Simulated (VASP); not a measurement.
Calculation: rev-vdW-DF2, VASP's PBE PAW potentials (set 64) (plane waves; VASP 6.6.1).

A VASP calculation is set up with these files.

POSCAR:
```
NbC
1.0
  0.0000000000   2.2358585826   2.2358585826
  2.2358585826   0.0000000000   2.2358585826
  2.2358585826   2.2358585826   0.0000000000
Nb C
1 1
Cartesian
  0.0000000000   0.0000000000   0.0000000000
  2.2358585826   2.2358585826   2.2358585826
```

INCAR:
```
# general
SYSTEM   = NbC
PREC     = Accurate
ENCUT    = 520   # plane-wave cut-off (eV)
LREAL    = .False.   # projection in real space or not
LASPH    = .True.

# electronic loop
EDIFF    = 1E-7   # SCF stop (eV)
NELM     = 100   # most electronic steps
ALGO     = Normal   # blocked Davidson
LMAXMIX  = 4   # l cut-off of mixed one-centre charges

# smearing
ISMEAR   = 1
SIGMA    = 0.1   # width (eV)

# functional
GGA      = MK
LUSE_VDW = .True.
AGGAC    = 0.0
PARAM1   = 0.1234568
PARAM2   = 0.7114
ZAB_VDW  = -1.8867

# ions
ISIF     = 2   # forces and stress, cell fixed

# output
LWAVE    = .False.
LCHARG   = .False.
```

File KPOINTS:
```
Regular mesh
0
Gamma
 14 14 14
0 0 0
```

POTCAR, in this order: Nb_sv C (PBE.64 set). Program: vasp_std.

Output

**OSZICAR**
```
       N       E                     dE             d eps       ncg     rms          rms(c)
DAV:   1     0.152526454283E+03    0.15253E+03   -0.92689E+03  2504   0.142E+03
DAV:   2    -0.112106126526E+02   -0.16374E+03   -0.15689E+03  2836   0.491E+02
DAV:   3    -0.206290678892E+02   -0.94185E+01   -0.88867E+01  3676   0.945E+01
DAV:   4    -0.211688520825E+02   -0.53978E+00   -0.53489E+00  3732   0.222E+01
DAV:   5    -0.211914318667E+02   -0.22580E-01   -0.22205E-01  3892   0.385E+00    0.132E+01
DAV:   6    -0.175190503710E+02    0.36724E+01   -0.19865E+01  3828   0.387E+01    0.397E+00
DAV:   7    -0.173737663060E+02    0.14528E+00   -0.83046E-01  3576   0.972E+00    0.235E+00
DAV:   8    -0.173716469996E+02    0.21193E-02   -0.11654E-01  3240   0.372E+00    0.732E-01
DAV:   9    -0.173686223886E+02    0.30246E-02   -0.20804E-02  3432   0.117E+00    0.296E-01
DAV:  10    -0.173690301592E+02   -0.40777E-03   -0.11992E-03  3656   0.435E-01    0.126E-01
DAV:  11    -0.173689288800E+02    0.10128E-03   -0.54245E-04  3012   0.175E-01    0.252E-02
DAV:  12    -0.173689301678E+02   -0.12878E-05   -0.35159E-05  3896   0.795E-02    0.706E-03
DAV:  13    -0.173689298325E+02    0.33530E-06   -0.64661E-07  3472   0.803E-03    0.569E-03
DAV:  14    -0.173689298196E+02    0.12835E-07   -0.35565E-07  2872   0.102E-02
   1 F= -.17368930E+02 E0= -.17368642E+02  d E =-.864857E-03
```

**OUTCAR**
```
------------------------ aborting loop because EDIFF is reached ----------------------------------------
  FORCE on cell =-STRESS in cart. coord.  units (eV):
  Direction    XX          YY          ZZ          XY          YZ          ZX
  --------------------------------------------------------------------------------------
  Total        0.0036595      0.0036595      0.0036595     -0.0000000     -0.0000000     -0.0000000
  in kB        0.2622813      0.2622813      0.2622813     -0.0000000     -0.0000000     -0.0000000
  external PRESSURE =       0.2622813 kB  Pullay stress =       0.0000000 kB
  volume of cell :       22.35
      direct lattice vectors                 reciprocal lattice vectors
     0.000000000  2.235858583  2.235858583    -0.223627739  0.223627739  0.223627739
     2.235858583  0.000000000  2.235858583     0.223627739 -0.223627739  0.223627739
     2.235858583  2.235858583  0.000000000     0.223627739  0.223627739 -0.223627739
  FREE ENERGIE OF THE ION-ELECTRON SYSTEM (eV)
  ---------------------------------------------------
  free  energy   TOTEN  =       -17.3689298196 eV

  energy  without entropy=      -17.3680649624  energy(sigma->0) =      -17.36864153
```
(Selected blocks of OUTCAR.)

The compound is NbC in the rock salt structure. It was relaxed first. The electron count is odd and the run is not spin-polarised, which forces a metal.
